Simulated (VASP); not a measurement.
Input:

```yaml
crystal:
  lattice:
    - [0.04746, 3.16418, 3.16418]
    - [3.16418, 0.04746, 3.16418]
    - [3.21164, 3.21164, 0.00000]
  atoms:
    - { symbol: Mg, position: [0.24887, 0.24887, 0.25113] }
    - { symbol: Mg, position: [0.75113, 0.75113, 0.74887] }
    - { symbol: Si, position: [0.00000, 0.00000, 0.00000] }
```

Computed with r2SCAN meta-GGA, VASP's PBE PAW potentials (set 64) (plane waves; VASP). Numerical set-up: 480 eV cut-off, 6×6×6 Γ-centred mesh, Gaussian smearing of 0.050 eV, potentials Mg Si.

Task: Give the stress tensor in GPa (positive for a compressed cell).

Result: 
```
 0.03  -1.52   0.00
-1.52   0.03   0.00
 0.00   0.00   0.02
```
The pressure is its mean diagonal, 0.03 GPa.

The compound is Mg2Si in the antifluorite structure. This cell was strained or had an atom moved on purpose. Symmetry was kept, so distortions that lower it aren't found.
